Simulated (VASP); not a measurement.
## A slab model of Na(110)

Aim: model Na(110) by a slab and find how far its highest filled level lies below the vacuum.

Calculated with VASP 6.6.1; r2SCAN; plane waves and PAW (Na).

**1. Set-up**

The cell holds 7 atoms: 7 Na. Cell: a = 3.663 Å, b = 3.663 Å, c = 35.946 Å, α = 90.0°, β = 90.0°, γ = 70.5°. Vacuum lies along c.

**2. Potential and states of the slab**

A static run writes the electrostatic potential without exchange and correlation (LVHAR), which is flat in the vacuum and gives the level to count from. The dipole correction cancels the field that unlike faces would set up across the vacuum.

INCAR reads:

```
SYSTEM = Na
PREC = Normal
ENCUT = 300
EDIFF = 1E-06
NELM = 120
ISMEAR = -1
SIGMA = 0.1
LREAL = .FALSE.
ALGO = Normal
METAGGA = R2SCAN
LASPH = .TRUE.
NBANDS = 21
LORBIT = 11
LWAVE = .FALSE.
LCHARG = .TRUE.
IDIPOL = 3
LDIPOL = .TRUE.
DIPOL = 0.5 0.5 0.5
LVHAR = .TRUE.
LVACPOTAV = .TRUE.
LELF = .TRUE.
NEDOS = 1500
```

POSCAR reads:

```
Na
1.0
    2.9910616844     -2.1150000000      0.0000000000
    2.9910616844      2.1150000000      0.0000000000
    0.0000000000      0.0000000000     35.9463701065
Na
7
Direct
    0.0000000000      0.0000000000      0.2503729855
    0.5000000000      0.5000000000      0.3335819903
    0.0000000000      0.0000000000      0.4167909952
    0.5000000000      0.5000000000      0.5000000000
    0.0000000000      0.0000000000      0.5832090048
    0.5000000000      0.5000000000      0.6664180097
    0.0000000000      0.0000000000      0.7496270145
```

KPOINTS reads:

```
Automatic mesh
0
Gamma
12 12 1
0 0 0
```

KPOINTS_OPT reads:

```
Line mode
14
Line-mode
Reciprocal
  0.00000000   0.00000000   0.00000000 GAMMA
  0.37500000  -0.37500000   0.00000000 X

  0.37500000  -0.37500000   0.00000000 X
  0.62500000   0.37500000   0.00000000 A1

  0.62500000   0.37500000   0.00000000 A1
  0.50000000   0.50000000   0.00000000 Y

  0.50000000   0.50000000   0.00000000 Y
  0.00000000   0.00000000   0.00000000 GAMMA
```

Potentials, in the order of the species: Na (PBE family, release 64).

The run is started by

```
mpirun -np 2 vasp_std
```

What it wrote:

```text
[banner, memory and clock lines left out]
running    2 mpi-ranks, on    1 nodes
 distrk:  each k-point on    2 cores,    1 groups
 distr:  one band on    1 cores,    2 groups

 POSCAR found type information on POSCAR Na
 POSCAR found :  1 types and       7 ions
|                                                                             |
|               ----> ADVICE to this user running VASP <----                  |
|                                                                             |
|     You enforced a specific xc type in the INCAR file but a different       |
|     [... a line on the potential file left out ...]
|     I HOPE YOU KNOW WHAT YOU ARE DOING!                                     |
|                                                                             |

 LDA part: xc-table for (None), standard interpolation
|                                                                             |
|           W    W    AA    RRRRR   N    N  II  N    N   GGGG   !!!           |
|           W    W   A  A   R    R  NN   N  II  NN   N  G    G  !!!           |
|           W    W  A    A  R    R  N N  N  II  N N  N  G       !!!           |
|           W WW W  AAAAAA  RRRRR   N  N N  II  N  N N  G  GGG   !            |
|           WW  WW  A    A  R   R   N   NN  II  N   NN  G    G                |
|           W    W  A    A  R    R  N    N  II  N    N   GGGG   !!!           |
|                                                                             |
|     The number of bands has been changed from the values supplied in        |
|     The orbitals not found in the WAVECAR file will be initialized with     |
|     random numbers, which is usually adequate. For correlated               |
|     calculations, however, you should redo the groundstate calculation.     |
|     I found NBANDS = 21. Now, NBANDS = 22.                                  |
|                                                                             |

 POSCAR, INCAR and KPOINTS ok, starting setup
 FFT: planning ... GRIDC
 FFT: planning ... GRID_SOFT
 FFT: planning ... GRID
 WAVECAR not read
 entering main loop
       N       E                     dE             d eps       ncg     rms          rms(c)
DAV:   1    -0.179624516092E+02   -0.17962E+02   -0.10720E+03  1892   0.113E+02
DAV:   2    -0.244836545416E+02   -0.65212E+01   -0.62775E+01  2408   0.235E+01
DAV:   3    -0.247247326181E+02   -0.24108E+00   -0.23861E+00  2440   0.395E+00
DAV:   4    -0.247321762983E+02   -0.74437E-02   -0.74412E-02  2610   0.633E-01
DAV:   5    -0.247325033607E+02   -0.32706E-03   -0.32704E-03  2708   0.123E-01    0.897E-01
DAV:   6    -0.246997098291E+02    0.32794E-01   -0.47860E+00  2716   0.175E+00    0.922E-01
DAV:   7    -0.244953452881E+02    0.20436E+00   -0.22195E+00  2410   0.129E+00    0.484E-01
DAV:   8    -0.244719886380E+02    0.23357E-01   -0.29261E-01  2318   0.758E-01    0.182E-01
DAV:   9    -0.244738300320E+02   -0.18414E-02   -0.99119E-02  1952   0.338E-01    0.127E-01
DAV:  10    -0.244713885577E+02    0.24415E-02   -0.17586E-02  2174   0.181E-01    0.394E-02
DAV:  11    -0.244721449310E+02   -0.75637E-03   -0.17769E-03  1964   0.888E-02    0.201E-02
DAV:  12    -0.244725283476E+02   -0.38342E-03   -0.37275E-04  2050   0.427E-02    0.120E-02
DAV:  13    -0.244729977720E+02   -0.46942E-03   -0.43635E-04  2030   0.331E-02    0.680E-03
DAV:  14    -0.244731928040E+02   -0.19503E-03   -0.67406E-05  2044   0.175E-02    0.456E-03
DAV:  15    -0.244733334806E+02   -0.14068E-03   -0.28791E-05  1976   0.954E-03    0.235E-03
DAV:  16    -0.244733649206E+02   -0.31440E-04   -0.82613E-06  2050   0.424E-03    0.961E-04
DAV:  17    -0.244733881858E+02   -0.23265E-04   -0.51651E-06  1934   0.416E-03    0.576E-04
DAV:  18    -0.244733985788E+02   -0.10393E-04   -0.90132E-07  2150   0.227E-03    0.240E-04
DAV:  19    -0.244734039974E+02   -0.54187E-05   -0.34499E-07  2202   0.183E-03    0.196E-04
DAV:  20    -0.244734069969E+02   -0.29995E-05   -0.39992E-07  1978   0.179E-03    0.804E-05
DAV:  21    -0.244734075528E+02   -0.55585E-06   -0.10758E-07  1942   0.118E-03
|                                                                             |
|           W    W    AA    RRRRR   N    N  II  N    N   GGGG   !!!           |
|           W    W   A  A   R    R  NN   N  II  NN   N  G    G  !!!           |
|           W    W  A    A  R    R  N N  N  II  N N  N  G       !!!           |
|           W WW W  AAAAAA  RRRRR   N  N N  II  N  N N  G  GGG   !            |
|           WW  WW  A    A  R   R   N   NN  II  N   NN  G    G                |
|           W    W  A    A  R    R  N    N  II  N    N   GGGG   !!!           |
|                                                                             |
|     Did not find any points to average over, which means that no vacuum     |
|     field-free region was found. Please increase the size of  your cell     |
|     in the dimension of the dipole correction to obtain accurate            |
|     workfunction values.                                                    |
|                                                                             |

   1 F= -.24473408E+02 E0= -.24415126E+02  d E =-.116563E+00
 Start KPOINTS_OPT (optional k-point list driver)
k-point batch [1-43\56]
       N       E                     dE             ncg
DAV:   1     0.238756492873E+03   -0.57906E+04     1892
DAV:   2    -0.152334699320E+03   -0.39109E+03     2480
DAV:   3    -0.171806063640E+03   -0.19471E+02     2440
DAV:   4    -0.172128788147E+03   -0.32272E+00     2510
DAV:   5    -0.172141083546E+03   -0.12295E-01     2576
DAV:   6    -0.172141520271E+03   -0.43673E-03     2714
DAV:   7    -0.172141524921E+03   -0.46498E-05     2352
DAV:   8    -0.172141525068E+03   -0.14727E-06     1648
k-point batch [44-56\56]
       N       E                     dE             ncg
DAV:   1     0.490617264110E+04   -0.11292E+04      572
DAV:   2     0.483930752527E+04   -0.66865E+02      690
DAV:   3     0.483706930634E+04   -0.22382E+01      816
DAV:   4     0.483701552630E+04   -0.53780E-01      820
DAV:   5     0.483701237266E+04   -0.31536E-02      832
DAV:   6     0.483701231674E+04   -0.55928E-04      852
DAV:   7     0.483701231332E+04   -0.34126E-05      744
DAV:   8     0.483701231331E+04   -0.17909E-07      612
```

Run time: 4.7 min. Hardware: 2 MPI ranks of Intel Xeon Platinum 8488C (Sapphire Rapids), shared host; peak memory 0.49 GiB; 9.4 min of CPU time.

Lines that name or quote the potential files are left out of all logs, and their timing lines are given in words.

Parts of OUTCAR (step 2):

```text
ion  position               nearest neighbor table
   1  0.000  0.000  0.250-   2 3.66   2 3.66
   2  0.500  0.500  0.334-   1 3.66   1 3.66   3 3.66   3 3.66
   3  0.000  0.000  0.417-   4 3.66   4 3.66   2 3.66   2 3.66
   4  0.500  0.500  0.500-   3 3.66   5 3.66   3 3.66   5 3.66
   5  0.000  0.000  0.583-   4 3.66   4 3.66   6 3.66   6 3.66
   6  0.500  0.500  0.666-   7 3.66   7 3.66   5 3.66   5 3.66
   7  0.000  0.000  0.750-   6 3.66   6 3.66

  LATTYP: Found a base centered orthorhombic cell.
 ALAT       =     4.2300000000
 B/A-ratio  =     1.4142135624
 C/A-ratio  =     8.4979598361

 Subroutine GETGRP returns: Found  8 space group operations
 (whereof  8 operations were pure point group operations)

The static configuration has the point symmetry D_2h.

 Found     43 irreducible k-points:

   k-points           NKPTS =     43   k-points in BZ     NKDIM =     43   number of bands    NBANDS=     22

   dimension x,y,z NGX =    16 NGY =   16 NGZ =  160
   dimension x,y,z NGXF=    32 NGYF=   32 NGZF=  320

   ENCUT  =  300.0 eV  22.05 Ry    4.70 a.u.   5.17  5.17 50.77*2*pi/ulx,y,z

   NELECT =       7.0000    total number of electrons

 k-points in reciprocal lattice and weights: Automatic mesh
   0.00000000  0.00000000  0.00000000       0.007
   0.08333333  0.00000000  0.00000000       0.028
   0.16666667  0.00000000  0.00000000       0.028
   0.25000000  0.00000000  0.00000000       0.028
   0.33333333  0.00000000  0.00000000       0.028
   0.41666667  0.00000000  0.00000000       0.028
   0.50000000  0.00000000  0.00000000       0.014
   0.08333333  0.08333333  0.00000000       0.014
   0.16666667  0.08333333  0.00000000       0.028
[...]
-0.41666667  0.41666667  0.00000000       0.014
   0.50000000  0.50000000  0.00000000       0.007

 dipolmoment           0.000000      0.000000      0.000000 electrons x Angstroem

 average (electrostatic) potential at core
       1 -49.3937       2 -49.1399       3 -49.1168       4 -49.1220       5 -49.1168
       6 -49.1399       7 -49.3937

 E-fermi :  -0.8339

 k-point     1 :       0.0000    0.0000    0.0000
  band No.  band energies     occupation
    ...
      3      -3.6135      2.00000
      4      -3.0885      2.00000
      5      -2.4239      2.00000
      6      -1.6417      1.99938
      7      -0.7946      0.80590
      8      -0.1422      0.00198
      9       1.1448      0.00000
     10       1.8075      0.00000
     11       2.0241      0.00000
     12       2.8599      0.00000
    ...

 k-point     2 :       0.0833    0.0000    0.0000
  band No.  band energies     occupation
    ...
      2      -3.8855      2.00000
      3      -3.5182      2.00000
      4      -2.9937      2.00000
      5      -2.3298      2.00000
      6      -1.5484      1.99842
      7      -0.7022      0.42260
      8      -0.0524      0.00081
      9       1.2338      0.00000
     10       1.8955      0.00000
     11       2.1113      0.00000
    ...

 k-point     3 :       0.1667    0.0000    0.0000
  band No.  band energies     occupation
    ...
      2      -3.5992      2.00000
      3      -3.2330      2.00000
      4      -2.7102      2.00000
      5      -2.0484      1.99999
      6      -1.2695      1.97465
      7      -0.4263      0.03337
      8       0.2172      0.00005
      9       1.4937      0.00000
     10       2.1550      0.00000
     11       2.3710      0.00000
    ...

  Total       -0.1266358     -0.4613471     -0.4650289     -0.0000000      0.0000000      0.0000000
  in kB       -0.4461143     -1.6252403     -1.6382105     -0.0000000      0.0000000      0.0000000
  external PRESSURE =      -1.2365217 kB  Pullay stress =       0.0000000 kB

  energy-cutoff  :      300.00
  volume of cell :      454.80
      direct lattice vectors                 reciprocal lattice vectors
     2.991061684 -2.115000000  0.000000000     0.167164724 -0.236406619  0.000000000
     2.991061684  2.115000000  0.000000000     0.167164724  0.236406619  0.000000000
     0.000000000  0.000000000 35.946370106     0.000000000  0.000000000  0.027819221

 POSITION                                       TOTAL-FORCE (eV/Angst)
 -----------------------------------------------------------------------------------
      0.00000      0.00000      9.00000        -0.000000      0.000000      0.038887
      2.99106      0.00000     11.99106         0.000000      0.000000     -0.016547
      0.00000      0.00000     14.98212        -0.000000      0.000000     -0.007306
      2.99106      0.00000     17.97319        -0.000000     -0.000000      0.000000
      0.00000      0.00000     20.96425        -0.000000      0.000000      0.007306
      2.99106      0.00000     23.95531         0.000000      0.000000      0.016547
      0.00000      0.00000     26.94637        -0.000000      0.000000     -0.038887
 -----------------------------------------------------------------------------------
    total drift:                               -0.000000     -0.000000      0.000000

  FREE ENERGIE OF THE ION-ELECTRON SYSTEM (eV)
  ---------------------------------------------------
  free  energy   TOTEN  =       -24.4734075528 eV

  energy  without entropy=      -24.3568442477  energy(sigma->0) =      -24.41512590

 vacuum level on the upper side and lower side of the slab         2.018         2.018

 total charge
# of ion       s       p       d       tot
------------------------------------------
    1        0.083   0.018   0.000   0.102
    2        0.079   0.023   0.000   0.102
    3        0.080   0.024   0.000   0.103
    4        0.080   0.024   0.000   0.103
    5        0.080   0.024   0.000   0.103
    6        0.079   0.023   0.000   0.102
    7        0.083   0.018   0.000   0.102
--------------------------------------------------
tot          0.564   0.154   0.000   0.718

[... 3 further parts left out ...]
```

This run has no spin polarisation. Its electron count is odd, so without a moment it is a metal by construction. The PAW data sets were made with PBE, which is usual practice but a small mismatch for other functionals. The data set Na keeps the semicore shell frozen, which is cheaper and a little less accurate.

This step gave:

```yaml
electronic_cycles: 21
electrons: 7
free_energy_toten: -24.47 eV
energy_at_zero_smearing: -24.42 eV
fermi_energy: -0.8339 eV
labelled_metallic_from_the_levels_on_this_mesh: yes
dos_at_the_fermi_level: 3.640 states/eV/cell
dipole_moment: 0, 0, 0 e·Å
vacuum_levels: 2.018, 2.018 eV
work_functions_of_the_upper_and_lower_face: 2.852, 2.852 eV
```

Electronic bands along the path, in eV, zero at the Fermi level; # counts the bands kept:

| point | #1 | #2 | #3 | #4 |
| --- | --- | --- | --- | --- |
| Γ | -3.36 | -3.15 | -2.78 | -2.25 |
| 0.46 of the way | -2.26 | -2.05 | -1.69 | -1.17 |
| X | 1.32 | 1.51 | 1.62 | 1.79 |
| 0.46 of the way | 0.01 | 0.02 | 0.19 | 0.22 |
| A1 | 1.32 | 1.51 | 1.62 | 1.79 |
| 0.54 of the way | 0.91 | 1.10 | 1.44 | 1.61 |
| Y | 0.80 | 0.99 | 1.33 | 1.50 |
| 0.46 of the way | -2.04 | -1.83 | -1.46 | -0.95 |
| Γ | -3.36 | -3.15 | -2.78 | -2.25 |

Density of states against energy, zero at the Fermi level; read off at these points; values in states/eV/cell:

| energy (eV) | total | Na p |
| --- | --- | --- |
| -4.000 | 7.3e-4 | 0 |
| -3.750 | 0.0101 | 0 |
| -3.500 | 0.106 | 0 |
| -3.250 | 0.483 | 0.0015 |
| -3.000 | 0.920 | 0.00424 |
| -2.750 | 1.23 | 0.00864 |
| -2.500 | 1.50 | 0.0142 |
| -2.250 | 1.67 | 0.0197 |
| -2.000 | 1.96 | 0.0285 |
| -1.750 | 2.10 | 0.0356 |
| -1.500 | 2.23 | 0.0434 |
| -1.250 | 2.50 | 0.0558 |
| -1.000 | 2.61 | 0.0656 |
| -0.750 | 2.89 | 0.0787 |
| -0.500 | 2.77 | 0.0834 |
| -0.250 | 3.15 | 0.106 |
| 0.000 | 3.64 | 0.133 |
| 0.250 | 3.25 | 0.129 |
| 0.500 | 3.64 | 0.163 |
| 0.750 | 4.52 | 0.227 |
| 0.812 | 4.57 | 0.235 |
| 1.000 | 4.29 | 0.239 |
| 1.250 | 3.59 | 0.205 |
| 1.500 | 3.46 | 0.184 |
| 1.750 | 3.83 | 0.183 |
| 2.000 | 4.07 | 0.176 |
| 2.250 | 4.44 | 0.182 |
| 2.500 | 5.19 | 0.221 |
| 2.750 | 5.56 | 0.260 |
| 3.000 | 5.38 | 0.245 |
| 3.250 | 5.01 | 0.227 |
| 3.500 | 5.66 | 0.264 |
| 3.750 | 5.85 | 0.246 |
| 4.000 | 6.27 | 0.253 |
| 4.250 | 6.97 | 0.283 |
| 4.500 | 6.13 | 0.272 |
| 4.750 | 6.40 | 0.295 |
| 5.000 | 7.17 | 0.333 |
| 5.250 | 7.29 | 0.367 |
| 5.500 | 7.56 | 0.410 |
| 5.564 | 7.54 | 0.412 |
| 5.750 | 7.23 | 0.391 |
| 6.000 | 6.04 | 0.325 |
| 6.250 | 4.21 | 0.240 |
| 6.500 | 3.51 | 0.211 |
| 6.750 | 2.32 | 0.139 |
| 7.000 | 1.94 | 0.114 |
| 7.250 | 1.47 | 0.0941 |
| 7.500 | 1.25 | 0.0896 |
| 7.750 | 0.728 | 0.0564 |

The planar average of the electrostatic potential oscillates, so the rows of the table below give means over windows of 3.03 Å about each position, cut where the curve ends. Its maxima inside the range that stand out by 2 % of the span (Å: eV): 10.4: 1.88, 13.5: 1.89, 16.5: 1.88, 19.4: 1.88, 22.5: 1.89, 25.5: 1.88. Its minima: 9.0: -4.20, 12.0: -4.05, 14.9: -4.02, 18.0: -4.04, 21.0: -4.02, 23.9: -4.05, 27.0: -4.20.

Zero at the Fermi level. The planar average of the electrostatic potential by height; means over each step:

| height (Å) | planar average of the electrostatic potential (eV) |
| --- | --- |
| 1.51 | 2.85 |
| 4.54 | 2.84 |
| 7.58 | 0.657 |
| 10.61 | -0.571 |
| 13.64 | -0.545 |
| 16.67 | -0.547 |
| 19.70 | -0.544 |
| 22.73 | -0.542 |
| 25.76 | -0.585 |
| 28.79 | 1.57 |
| 31.82 | 2.85 |
| 34.85 | 2.85 |

Density of states in the PAW spheres, an atom over height of the layer and energy from the Fermi level.

Ten even steps from '_' (0.0000 states/eV) to '@' (0.0509 states/eV), each cell a mean:
```
@@%%%%@@%%%%@@
@@@@@@%%@@@@@@
%%####%%####%%
%%##########%%
##**######**##
**************
++++**++**++++
==++==++==++==
::==--==--==::
..::::::::::..
______________
______________
______________
______________
______________
______________
______________
______________
______________
______________
______________
______________
```
Columns: height of the layer (Å) from 9 to 26.9; rows upwards: energy from the Fermi level (eV) from -7.9 to 0.5.

Valence density in the ca plane at fractional y = 0.000, with atoms of Na within 0.2 Å of it. It is the smooth field of the valence electrons, not physical close to the nuclei.

Ten even steps from '0' (0.01 × 1e-2 e/Å³) to '9' (3.24 × 1e-2 e/Å³), each cell a mean:
```
57899889998742223689999888885322233211000000
68999889998753335789998888887533344311000000
88999889999876567899999888998766654321000000
89999989999988888899999888999998764321000000
99999999999999889999999888999999864321000000
99999999999998888999999888999999764321000000
89999989999887778899999888999887654321000000
78999889999865446889998888988654444311000000
58899889998743224789999888886322233211000000
47899889998632323689999888885222233211000000
```
Columns run along c (16.0 Å, from fractional 0.44 to 0.89 of the cell), rows up along a (3.7 Å). Atoms in or near the plane, at fractional coordinates: Na at (0.58, 0.00), Na at (0.75, 0.00).

ELF in the ca plane at fractional y = 0.000, with atoms of Na within 0.2 Å of it. It is the smooth field of the valence electrons, not physical close to the nuclei.

Ten even steps from '0' (0.00) to '9' (0.77), each cell a mean:
```
25777777777510001467877777653001134432100000
46777777777631013577877777664212355532100000
67777777777754345677877777777666777642100000
77777777777776666777877777778899988643100000
77777777777777777777877777778999998643100000
77777777777777667777877777778999998643100000
67777777777765456777877777777778887642100000
56777777777642124677877777765433566542100000
25777777777520001577877777653101245432100000
15777777777410201467777777652023134432100000
```
Columns run along c (16.0 Å, from fractional 0.44 to 0.89 of the cell), rows up along a (3.7 Å). Atoms in or near the plane, at fractional coordinates: Na at (0.58, 0.00), Na at (0.75, 0.00).

Electrostatic potential energy in the ca plane at fractional y = 0.000, with atoms of Na within 0.2 Å of it. With pseudopotentials it is smooth inside the atoms' cores, unlike the true potential.

Ten even steps from '0' (-26 eV) to '9' (2 eV), each cell a mean:
```
68999999999840003899999999987100168999999999
89999999999874237899999999998522588999999999
99999999999988788999999999999877889999999999
99999999999999999999999999999998999999999999
99999999999999999999999999999999999999999999
99999999999999999999999999999999999999999999
99999999999998889999999999999888899999999999
89999999999986568999999999998755789999999999
78999999999851015899999999997300278999999999
68999999999830003899999999986100068999999999
```
Columns run along c (16.0 Å, from fractional 0.44 to 0.89 of the cell; values clipped at the 3rd and 97th percentile), rows up along a (3.7 Å). Atoms in or near the plane, at fractional coordinates: Na at (0.58, 0.00), Na at (0.75, 0.00).

Only the dipole across the slab is computed (IDIPOL = 3); zeros along the plane are no results.

The density of states holds every band computed, so its fall toward the upper end of the range is no gap.

The map of layer states is cut here 0.5 eV above the Fermi level, so it leaves out the states above that.

The vacuum level lies 2.85 eV above the Fermi level at the upper face; both faces agree, as the slab has next to no dipole.

The program found no field-free point at its default tolerance, but its printed level agrees with the flat part of the planar average.

On this mesh the fine structure of the density of states is sampling noise, and high empty states may be cut by the number of bands.

**3. Putting the energies together**

This step: slab, r2SCAN; plane waves and PAW (VASP 6.6.1).

Derived from the runs above.

[end of part 1 of 2]

[Lines on the potential files, build, host, timing and source positions are cut from VASP's logs without a mark.]

[Logs are printed without paths, hosts, clocks, repeated set-up lines and the standing remarks that a program may print on its own settings, such as how far it seeks lower states.]

[Hosts, paths, dates, database ids (printed as entryN), source tags and the programs' standing remarks are cut or masked in the printed files.]

[In band tables of VASP the shares of atoms and orbitals are scaled to a sum of 1 inside the atoms' spheres.]

[Runs that stopped without an error message from VASP are left out.]
